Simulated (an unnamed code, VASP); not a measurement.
## V2CO2 in two plane-wave programs

Aim: how closely do two programs agree when they are given the same cell, functional and k mesh? The structure shown is the end of the unnamed-code relaxation below.

Main program and level: unnamed code; plane waves, with VASP 6.6.1 beside it; PBEsol.

### 1. The starting structure

The cell holds 5 atoms: 1 C, 2 V and 2 O. Its edges and angles: a = 2.865 Å, b = 2.865 Å, c = 32.600 Å, α = 90.0°, β = 90.0°, γ = 120.0°. Vacuum lies along c.

### 2. The unnamed code: relaxation, PBEsol

The unnamed code runs on its PAW soft_1 files.

This run makes the geometry at which the two programs are then compared.

Contents of input.yaml:

```yaml
crystal:
  lattice:
    - [2.8645634507, 0.0, 0.0]
    - [-1.4322817254, 2.4807847191, 0.0]
    - [0.0, 0.0, 32.6]
  atoms:
    - { symbol: C, position: [0.0, 0.0, 0.3067484663] }
    - { symbol: V, position: [0.3333333333, 0.6666666667, 0.3428942423] }
    - { symbol: V, position: [0.6666666667, 0.3333333333, 0.2706026902] }
    - { symbol: O, position: [0.6666666667, 0.3333333333, 0.3739404129] }
    - { symbol: O, position: [0.3333333333, 0.6666666667, 0.2395565196] }
  periodic: [true, true, false]
kpoints:
  mp_grid: { grid: [18, 18, 1] }
hamiltonian:
  xc: pbesol
  pseudopotentials: { kind: paw, paw: { folder: soft_1 }, xc_functional: pbe }
scf:
  occupations: { method: methfessel_paxton, width: 0.2 }
output:
  forces: true
  stress: true
  eigenvalues: true
  write_density: true
  write_potential: true
  elf: true
  volumetric_format: npy
relax:
  adjacent_minimum: "off"
  f_tol: 0.001
  max_steps: 60
  cell: { stress_2d_tol: 0.002 }
```

Run with:

```sh
dft run input.yaml --threads 4 --pin off --max-ram 16384MiB --backend cpu --events-out ev --progress --plain --runs-dir out
```

Numbers of over 12 decimals in the logs are rounded to 6 here.

What it wrote:

```text
Engine: dft, aarch64-unknown-linux-gnu
Pseudopotentials: kind: paw
Pseudopotential: C, paw, valence charge 4, recommended cutoff 420 eV (normal), soft_1/C.paw
Pseudopotential: V, paw, valence charge 13, recommended cutoff 420 eV (normal), soft_1/V.paw
Pseudopotential: O, paw, valence charge 6, recommended cutoff 420 eV (normal), soft_1/O.paw
Functional definition: PBEsol
  exchange = pbesol_x
  correlation = pbesol_c
Crystal: 5 atoms, lattice volume = 231.668 Å³
Basis set: ecut = 420 eV, 4513 PW (Γ), exchange–correlation on 40×40×450 points (8 copies of the dense FFT grid, shifted against one another)
Bands: 26, of which v1, the nominal top of the filled ones, is band 21 counted from 1 (20 counted from 0)
Symmetry: 12 space group operations
Space group: P-3m1 (ITA 164), of the structure as read, at distance tolerance 6.1e-5 Å
k-points: 37 of 324
Non-local potential: C, projectors of the file, l = 0: 2, l = 1: 2, l = 2: 1
Non-local potential: V, projectors of the file, l = 0: 3, l = 1: 2, l = 2: 3, l = 3: 1
Non-local potential: O, projectors of the file, l = 0: 2, l = 1: 2, l = 2: 1
PAW form: soft (Blöchl's): semilocal exchange-correlation on the pseudo side does not see the compensation charge
PAW frozen core: C, regenerated for the run's functional, and the local potential with it (the file was generated under x = pbe(κ = 0.804, μ = 0.219515), c = pbe(β = 0.066725))
PAW frozen core: V, regenerated for the run's functional, and the local potential with it (the file was generated under x = pbe(κ = 0.804, μ = 0.219515), c = pbe(β = 0.066725))
PAW frozen core: O, regenerated for the run's functional, and the local potential with it (the file was generated under x = pbe(κ = 0.804, μ = 0.219515), c = pbe(β = 0.066725))
PAW one-centre angular grid: C, 110 points (default); XC on 64 Gauss nodes
PAW one-centre angular grid: V, 590 points (default); XC on 64 Gauss nodes
PAW one-centre angular grid: O, 110 points (default); XC on 64 Gauss nodes
Initial density: superposition of atomic densities (neutral atoms: chi_scale 0, normalization atom)
Initial wavefunctions: pseudopotential atomic-orbital guess
Functional: x = pbesol(κ = 0.804, μ = 0.123457), c = pbesol(β = 0.046)
SCF iter   1: F=—  HF=-7147.581732 eV  |F-HF|=—  |Δ(HF+E_count)|=         —  Δρ=1.04e-1  dr2=2.83e1  ethr=3.10e-3  ⟨swp⟩=8.8  Hψ=6692  notcnv=0
preconditioner: auto → LDOS  [metal: Δε(μ)=0.090 eV  Ē_g=10.252 eV  σ=0.200 eV  W_gap=0.37  n_scr=20 (ndim 8)  ℏωp=12.4 eV  f_vac=0.765  D(μ)=1.18/eV (n_scr^D=8)  β→1.0]
SCF iter   2: F=—  HF=-7158.411918 eV  |F-HF|=—  |Δ(HF+E_count)|=    1.08e1  S|Δr|=    0.00e0  Δρ=2.61e-1  dr2=1.66e2  ethr=3.10e-3  ⟨swp⟩=7.2  Hψ=3690  notcnv=0  defer=13  recentre
SCF iter   3: F=—  HF=-7142.516503 eV  |F-HF|=—  |Δ(HF+E_count)|=    1.59e1  S|Δr|=    0.00e0  Δρ=4.54e-2  dr2=5.43e0  ethr=3.10e-3  ⟨swp⟩=5.8  Hψ=3761  notcnv=0  defer=4
SCF iter   4: F=—  HF=-7141.656740 eV  |F-HF|=—  |Δ(HF+E_count)|=   8.60e-1  S|Δr|=    0.00e0  Δρ=1.66e-2  dr2=8.63e-1  ethr=3.10e-3  ⟨swp⟩=3.4  Hψ=2241  notcnv=0
SCF iter   5: F=—  HF=-7141.529058 eV  |F-HF|=—  |Δ(HF+E_count)|=   1.28e-1  S|Δr|=    0.00e0  Δρ=5.31e-3  dr2=6.45e-2  ethr=2.05e-3  ⟨swp⟩=2.7  Hψ=1798  notcnv=0
SCF iter   6: F=—  HF=-7141.516681 eV  |F-HF|=—  |Δ(HF+E_count)|=   1.24e-2  S|Δr|=    0.00e0  Δρ=8.89e-4  dr2=9.72e-4  ethr=1.54e-4  ⟨swp⟩=3.8  Hψ=2558  notcnv=0
SCF iter   7: F=—  HF=-7141.516646 eV  |F-HF|=—  |Δ(HF+E_count)|=   3.54e-5  S|Δr|=    0.00e0  Δρ=5.78e-4  dr2=1.04e-3  ethr=2.31e-6  ⟨swp⟩=3.6  Hψ=2190  notcnv=0
SCF iter   8: F=—  HF=-7141.516531 eV  |F-HF|=—  |Δ(HF+E_count)|=   1.15e-4  S|Δr|=    0.00e0  Δρ=1.05e-4  dr2=2.51e-5  ethr=2.31e-6  ⟨swp⟩=3.1  Hψ=1750  notcnv=0
SCF iter   9: F=—  HF=-7141.516504 eV  |F-HF|=—  |Δ(HF+E_count)|=   2.68e-5  S|Δr|=    0.00e0  Δρ=1.88e-5  dr2=4.20e-7  ethr=5.99e-8  ⟨swp⟩=3.6  Hψ=2286  notcnv=0
SCF iter  10: F=-7141.516505 eV  HF=-7141.516505 eV  |F-HF|=1.59e-7  |Δ(HF+E_count)|=   3.66e-7  S|Δr|=    0.00e0  Δρ=3.89e-6  dr2=1.97e-8  ethr=2.38e-10  ⟨swp⟩=24.1  Hψ=13003  notcnv=0
SCF 1 converged in 10 iterations: F = -7141.516505 eV  dr2 = 1.97e-8
  greatest PAW one-centre occupation: 1.000 electrons in one spin orbital (limit 2), on the V atom at site 2 (counted from 0), in its partial waves of l = 0
relax step   1: F+E_penalty+E_count = -7141.51650474 eV  Δ(F+E_penalty+E_count) = +0.000e0 eV  max|allowed force component| = 2.299e-3 eV/Å  Δτ_max = 0.0000 Å  P = -0.005 N/m  Ω = 231.668 Å³  fix = [c, alpha, beta]  reactions: c -0.000 N/m  (10 SCF iters, dr2 threshold 1.00e-7 eV, accepted)
[...]
relax step   4: F+E_penalty+E_count = -7141.51649958 eV  Δ(F+E_penalty+E_count) = -2.214e-6 eV  max|allowed force component| = 5.908e-5 eV/Å  Δτ_max = 0.0000 Å  P = -0.000 N/m  Ω = 231.675 Å³  energy of the carried Pulay correction = -6.169e-6 eV  fix = [c, alpha, beta]  reactions: c -0.000 N/m  (5 SCF iters, dr2 threshold 1.02e-11 eV, accepted)
[...]
relax step   5: F+E_penalty+E_count = -7141.51652395 eV  Δ(F+E_penalty+E_count) = -2.438e-5 eV  max|allowed force component| = 5.474e-5 eV/Å  Δτ_max = 0.0000 Å  P = +0.000 N/m  Ω = 231.675 Å³  fix = [c, alpha, beta]  reactions: c +0.000 N/m  stress off target by 9.27e-5 N/m on what of the cell is left free  SCF on the basis re-selected at this cell (its energy is not comparable with the rows above)  (8 SCF iters)
basis re-selected at this cell: Δ(F+E_penalty+E_count) = -2.438e-5 eV, ΔP = +0.000 N/m vs the last step (what re-selecting the basis moved, of the pressure what is left beyond the Pulay correction that the steps carried, after the strain that the cell walked since its last selection, with what the two solves' SCF thresholds leave and, on support functions, any second-order correction that the steps lacked; it is no m [...]
WARN: The output density's exchange-correlation potential varies sharply where the density is thin. Do not read a vacuum level from v_tot or v_xc, or from such a field of the output density. On a cell that repeats whose density bears no net charge and no dipole along the vacuum's axis use v_es (v_loc + v_h of the components); under efield.dipole_correction with no amplitude use v_es + v_field, which holds any externa [...]
SCF converged after 8 iterations
Stability not checked: this state was not tested for a lower state beside it, because cold or Methfessel-Paxton smearing, or corrected tetrahedra, fill the levels in a way that the test cannot read (fill_not_monotonic; see scf.lower_state_search)
Free energy (F): -7141.516524 eV
Harris-Foulkes:  -7141.516524 eV  (|F-HF|=1.55e-11)
Internal energy: -7141.519351 eV  (E = F + TS)
E sigma→0 (E₀):  -7141.517231 eV
Entropy (-TS):   0.002827 eV (0.565 meV/atom)
Fermi energy:    -6.589468 eV
--- Per-component energies (eV) ---
  E_band       = -1187.474941
  E_kinetic    = 1015.101944
  E_local      = -145582.931532  (includes V_loc(G=0)·N_el)
  E_nonlocal   = 288.564631
  E_hartree    = 72068.094093
  E_xc         = -418.767631
  E_vxc        = -532.349293  (∫ρ·V_xc dr)
  E_paw        = -2603.837406  (= ΣΔE_a)
  E_vpaw       = -512.052475  (= ΣTr[D̂ρ^β])
  E_aug_tail   = 0.003599  (compensation charges beyond the density's cutoff)
  E_ewald      = 68091.861916
  E_core_change = 0.391035  (= ΣΔE_core)
  E_smearing   = 0.002827  (= −TS)
  E_closure    = -0.000000  (closes the sum)
  Σ components = -7141.516524   (vs F -7141.516524, Δ=0.00e0)
--- Forces (eV/Å), atoms counted from 1 ---
  atom   1  C      0.00000000    -0.00000000     0.00000000
  atom   2  V     -0.00000000     0.00000000     0.00005474
  atom   3  V      0.00000000    -0.00000000    -0.00005474
  atom   4  O      0.00000000    -0.00000000    -0.00003376
  atom   5  O     -0.00000000     0.00000000     0.00003376
  max |Σ_I F_I| component: 1.39e-17 eV/Å
--- 2D stress c σ (N/m, compression-positive) ---
        0.000093      -0.000000       0.000000
        0.000000       0.000093      -0.000000
        0.000000      -0.000000       0.000000
  P = ½ c Tr σ = 0.0001 N/m
--- Band table (eV; the first three rows and the last of 37) ---
  k-point 0: bands = [... 17 lower, -8.1718, -7.4425, -7.4425, -7.3458, -7.3458, -6.2460, -6.2224, -6.2224, ... 1 higher]
  k-point 1: bands = [... 17 lower, -8.1045, -8.0269, -7.9146, -7.0408, -6.9042, -6.2822, -6.1868, -6.0529, ... 1 higher]
  k-point 2: bands = [... 17 lower, -8.8281, -8.3950, -8.0085, -7.0475, -6.5957, -6.1251, -5.9889, -5.8084, ... 1 higher]
  k-point 36: bands = [... 17 lower, -10.8517, -10.1723, -10.1723, -6.3384, -6.0844, -6.0844, -4.9336, -4.9336, ... 1 higher]
--- Relaxed structure (4 steps of the walk, 4 accepted, 1 SCFs on fresh bases) ---
  F+E_penalty+E_count = -7141.51652395 eV   max|allowed force component| = 5.474e-5 eV/Å   (the final SCF, on the basis selected at the relaxed cell)
  cell:  # Å, volume = 231.6754 Å³
    - [2.864612, 2.8867900313009033e-11, 0]
    - [-1.432306, 2.480827, 0]
    - [0, 0, 32.6]
  atoms:
    - { symbol: C, position: [0, 0, 0.30674846626] }
    - { symbol: V, position: [0.333333, 0.666667, 0.342889] }
    - { symbol: V, position: [0.666667, 0.333333, 0.270608] }
    - { symbol: O, position: [0.666667, 0.333333, 0.373931] }
    - { symbol: O, position: [0.333333, 0.666667, 0.239565] }
```

Wall time 30 s (4 threads of Arm Neoverse V1, shared host); peak memory 0.66 GiB.

### 3. VASP: single point, PBEsol

The same cell, functional, mesh and smearing now go to VASP, with its own data sets.

Lines of VASP's logs that name or quote its potential files are left out.

Contents of INCAR:

```
SYSTEM = V2CO2
PREC = Accurate
ENCUT = 520
EDIFF = 1E-06
NELM = 120
ISMEAR = 1
SIGMA = 0.2
LREAL = .FALSE.
ALGO = Normal
GGA = PS
NBANDS = 27
LASPH = .TRUE.
LORBIT = 11
LWAVE = .FALSE.
LCHARG = .FALSE.
ISIF = 2
LDIPOL = .TRUE.
IDIPOL = 3
DIPOL = 0.5 0.5 0.307
LVHAR = .TRUE.
GGA_COMPAT = .FALSE.
NELMDL = -8
KPAR = 2
```

Contents of POSCAR:

```
V2CO2
1.0
    2.8646122498      0.0000000000      0.0000000000
   -1.4323061249      2.4808269803      0.0000000000
    0.0000000000      0.0000000000     32.6000000000
C V O
1 2 2
Direct
    0.0000000000      0.0000000000      0.3067484663
    0.3333333333      0.6666666667      0.3428885828
    0.6666666667      0.3333333333      0.2706083498
    0.6666666667      0.3333333333      0.3739314977
    0.3333333333      0.6666666667      0.2395654348
```

Contents of KPOINTS:

```
Automatic mesh
0
Gamma
18 18 1
0 0 0
```

Potentials, in the order of the species: C, V_sv and O (PBE family, release 64).

Run with:

```sh
mpirun -np 2 vasp_std
```

What it wrote:

```text
[banner, memory and clock lines left out]
running    2 mpi-ranks, on    1 nodes
 distrk:  each k-point on    1 cores,    2 groups
 distr:  one band on    1 cores,    1 groups

 POSCAR found type information on POSCAR C V O
 POSCAR found :  3 types and       5 ions
|                                                                             |
|               ----> ADVICE to this user running VASP <----                  |
|                                                                             |
|     You enforced a specific xc type in the INCAR file but a different       |
|     [... a line on the potential file left out ...]
|     I HOPE YOU KNOW WHAT YOU ARE DOING!                                     |
|                                                                             |

 LDA part: xc-table for (Slater+PW92), standard interpolation
 POSCAR, INCAR and KPOINTS ok, starting setup
 FFT: planning ... GRIDC
 FFT: planning ... GRID_SOFT
 FFT: planning ... GRID
 WAVECAR not read
 entering main loop
       N       E                     dE             d eps       ncg     rms          rms(c)
DAV:   1     0.455136458595E+03    0.45514E+03   -0.24023E+04  2662   0.131E+03
DAV:   2    -0.103438576935E+02   -0.46548E+03   -0.45643E+03  2432   0.395E+02
DAV:   3    -0.598053245346E+02   -0.49461E+02   -0.48852E+02  2289   0.125E+02
DAV:   4    -0.614158424910E+02   -0.16105E+01   -0.16048E+01  2401   0.229E+01
DAV:   5    -0.614426945134E+02   -0.26852E-01   -0.26802E-01  2471   0.291E+00
DAV:   6    -0.614431680446E+02   -0.47353E-03   -0.47343E-03  2682   0.411E-01
DAV:   7    -0.614431796888E+02   -0.11644E-04   -0.11643E-04  2447   0.517E-02
DAV:   8    -0.614431800713E+02   -0.38248E-06   -0.38275E-06  2399   0.960E-03    0.511E+01
DAV:   9    -0.528796567922E+02    0.85635E+01   -0.16389E+02  2182   0.951E+01    0.280E+01
DAV:  10    -0.534169730176E+02   -0.53732E+00   -0.21431E+02  2524   0.979E+01    0.261E+01
DAV:  11    -0.481603446617E+02    0.52566E+01   -0.11737E+01  2289   0.311E+01    0.914E+00
DAV:  12    -0.469803503149E+02    0.11800E+01   -0.48920E+00  2489   0.170E+01    0.205E+00
DAV:  13    -0.469668421442E+02    0.13508E-01   -0.35610E-01  2176   0.440E+00    0.162E+00
DAV:  14    -0.469544274347E+02    0.12415E-01   -0.23208E-01  2155   0.394E+00    0.251E+00
[...]
DAV:  22    -0.469439699320E+02   -0.99665E-04   -0.64816E-05  2062   0.454E-02    0.891E-03
DAV:  23    -0.469440215897E+02   -0.51658E-04   -0.11485E-05  2035   0.227E-02    0.143E-02
DAV:  24    -0.469440763752E+02   -0.54785E-04   -0.13245E-05  1808   0.307E-02    0.257E-03
DAV:  25    -0.469441060066E+02   -0.29631E-04   -0.34805E-06  1771   0.108E-02    0.526E-03
DAV:  26    -0.469441113269E+02   -0.53203E-05   -0.20482E-06  1338   0.131E-02    0.181E-03
DAV:  27    -0.469441151464E+02   -0.38196E-05   -0.10924E-06  1211   0.503E-03    0.227E-03
DAV:  28    -0.469441163172E+02   -0.11707E-05   -0.32053E-07  1053   0.477E-03    0.139E-03
DAV:  29    -0.469441170740E+02   -0.75683E-06   -0.98726E-08  1053   0.182E-03
   1 F= -.46944117E+02 E0= -.46945069E+02  d E =0.285539E-02
```

Parts of OUTCAR (step 3):

```text
ion  position               nearest neighbor table
   1  0.000  0.000  0.307-   2 2.03   3 2.03   2 2.03   3 2.03   3 2.03   2 2.03
   2  0.333  0.667  0.343-   4 1.94   4 1.94   4 1.94   1 2.03   1 2.03   1 2.03   3 2.88   3 2.88
                             3 2.88
   3  0.667  0.333  0.271-   5 1.94   5 1.94   5 1.94   1 2.03   1 2.03   1 2.03   2 2.88   2 2.88
                             2 2.88
   4  0.667  0.333  0.374-   2 1.94   2 1.94   2 1.94
   5  0.333  0.667  0.240-   3 1.94   3 1.94   3 1.94

  LATTYP: Found a hexagonal cell.
 ALAT       =     2.8646122498
 C/A-ratio  =    11.3802487587

 Subroutine GETGRP returns: Found 12 space group operations
 (whereof  6 operations were pure point group operations)

The static configuration has the point symmetry C_3v.
 The point group associated with its full space group is D_3d.

 Found     37 irreducible k-points:

   k-points           NKPTS =     37   k-points in BZ     NKDIM =     37   number of bands    NBANDS=     27

   dimension x,y,z NGX =    24 NGY =   24 NGZ =  250
   dimension x,y,z NGXF=    48 NGYF=   48 NGZF=  500

   ENCUT  =  520.0 eV  38.22 Ry    6.18 a.u.   5.33  5.33 60.61*2*pi/ulx,y,z

   NELECT =      42.0000    total number of electrons

 k-points in reciprocal lattice and weights: Automatic mesh
   0.00000000  0.00000000  0.00000000       0.003
   0.05555556 -0.00000000  0.00000000       0.019
   0.11111111 -0.00000000  0.00000000       0.019
   0.16666667  0.00000000  0.00000000       0.019
   0.22222222  0.00000000  0.00000000       0.019
   0.27777778  0.00000000  0.00000000       0.019
   0.33333333  0.00000000  0.00000000       0.019
   0.38888889  0.00000000  0.00000000       0.019
   0.44444444  0.00000000  0.00000000       0.019
[...]
0.33333333  0.27777778  0.00000000       0.037
   0.33333333  0.33333333  0.00000000       0.006

 dipolmoment           0.000000      0.000000      0.000001 electrons x Angstroem

 average (electrostatic) potential at core
       1 -58.5359       2 -85.1186       3 -85.1186       4 -79.4194       5 -79.4194

 E-fermi :  -3.6583

 k-point     1 :       0.0000    0.0000    0.0000
  band No.  band energies     occupation
    ...
     18      -5.2374      2.00000
     19      -4.5045      2.00000
     20      -4.5045      2.00000
     21      -4.4155      2.00000
     22      -4.4155      2.00000
     23      -3.3147     -0.03553
     24      -3.2946     -0.02744
     25      -3.2946     -0.02744
     26      -1.6308     -0.00000
     27      -1.3399     -0.00000

 k-point     2 :       0.0556   -0.0000    0.0000
  band No.  band energies     occupation
    ...
     18      -5.1690      2.00000
     19      -5.0900      2.00000
     20      -4.9787      2.00000
     21      -4.1083      2.00658
     22      -3.9715      2.04929
     23      -3.3535     -0.05311
     24      -3.2590     -0.01617
     25      -3.1227     -0.00101
     26      -1.6306     -0.00000
     27      -1.3531     -0.00000

 k-point     3 :       0.1111   -0.0000    0.0000
  band No.  band energies     occupation
    ...
     18      -5.8899      2.00000
     19      -5.4576      2.00000
     20      -5.0690      2.00000
     21      -4.1150      2.00577
     22      -3.6645      1.05189
     23      -3.1970     -0.00525
     24      -3.0604     -0.00020
     25      -2.8780     -0.00000
     26      -1.6275     -0.00000
     27      -1.3557     -0.00000

  Total        0.2181238      0.2181238      0.1096746      0.0000000      0.0000000      0.0000000
  in kB        1.5084596      1.5084596      0.7584670      0.0000000      0.0000000      0.0000000
  external PRESSURE =       1.2584621 kB  Pullay stress =       0.0000000 kB

  energy-cutoff  :      520.00
  volume of cell :      231.68
      direct lattice vectors                 reciprocal lattice vectors
     2.864612250  0.000000000  0.000000000     0.349087385  0.201545696  0.000000000
    -1.432306125  2.480826980  0.000000000     0.000000000  0.403091392  0.000000000
     0.000000000  0.000000000 32.600000000     0.000000000  0.000000000  0.030674847

 POSITION                                       TOTAL-FORCE (eV/Angst)
 -----------------------------------------------------------------------------------
      0.00000      0.00000     10.00000         0.000000      0.000000      0.000000
     -0.00000      1.65388     11.17817        -0.000000      0.000000     -0.009778
      1.43231      0.82694      8.82183         0.000000      0.000000      0.009778
      1.43231      0.82694     12.19017        -0.000000      0.000000      0.045670
     -0.00000      1.65388      7.80983         0.000000      0.000000     -0.045670
 -----------------------------------------------------------------------------------
    total drift:                                0.000000      0.000000     -0.000179

  FREE ENERGIE OF THE ION-ELECTRON SYSTEM (eV)
  ---------------------------------------------------
  free  energy   TOTEN  =       -46.9441170740 eV

  energy  without entropy=      -46.9469724679  energy(sigma->0) =      -46.94506887

 vacuum level on the upper side and lower side of the slab         2.968         2.968

 total charge
# of ion       s       p       d       tot
------------------------------------------
    1        0.903   1.586   0.000   2.489
    2        2.287   6.366   3.108  11.762
    3        2.287   6.366   3.108  11.762
    4        1.578   3.403   0.000   4.981
    5        1.578   3.403   0.000   4.981
--------------------------------------------------
tot          8.632  21.125   6.216  35.974

[... 3 further parts left out ...]
```

This run has no spin polarisation, so a moment on V, if there is one, isn't seen.

### 4. Differences

Known differences besides the potentials themselves: the unnamed code cuts the interaction across the vacuum, VASP repeats the sheet with a dipole correction (LDIPOL); the cutoff is 420 eV in the unnamed code and 520 eV in VASP; the unnamed code makes its cores anew for this functional, VASP keeps those of its PBE data sets. Total energies have different zeros and are not compared.

The largest component of a force difference here is 46 meV/Å. Where the cell holds vacuum, a pressure given here is an average over it and none of the material.

### 5. Results

```json
{
  "r.m.s. force difference (single point, PBEsol)": "17 meV/Å"
}
```

The r.m.s. force difference is 17 meV/Å (single point, PBEsol), beyond the 12 meV/Å picked in this series as the mark of a large difference. What causes the difference of the single point, PBEsol pair stays open here. How closely two codes agree says nothing of how well the functional describes the real material.

[Lines on the potential files, build, host, timing and source positions are cut from VASP's logs without a mark.]

[Logs are printed without paths, hosts, clocks, repeated set-up lines and the standing remarks that a program may print on its own settings, such as how far it seeks lower states.]

[Hosts, paths, dates, database ids (printed as entryN), source tags and the programs' standing remarks are cut or masked in the printed files.]

[VASP runs that did not converge can be left out without a line of their own.]
